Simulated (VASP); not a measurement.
Energy against volume of K2S (antifluorite). These are PW91 GGA, VASP's PBE PAW potentials (set 64) (plane waves; VASP) values and carry that method's errors. Numerical set-up: 520 eV cut-off, 5×5×5 Γ-centred mesh, Gaussian smearing of 0.050 eV, potentials K_sv S.

```tsv
V (Å³/atom)	E (eV/atom)
32.387	-3.16421
33.420	-3.17099
34.454	-3.17349
35.488	-3.17236
```

Question: Fit these four points and predict the energy of the run at 36.521 Å³/atom.

Answer: A cubic in V^(−2/3), the third-order Birch-Murnaghan form, passes through the four points with V0 = 34.62 Å³/atom and B0 = 18 GPa, and gives -3.1682 eV/atom there. The run gave -3.1681 eV/atom, +0.0 meV/atom from the fit; all five points give B0 = 18 GPa.

The compound is K2S in the antifluorite structure. It was relaxed first.
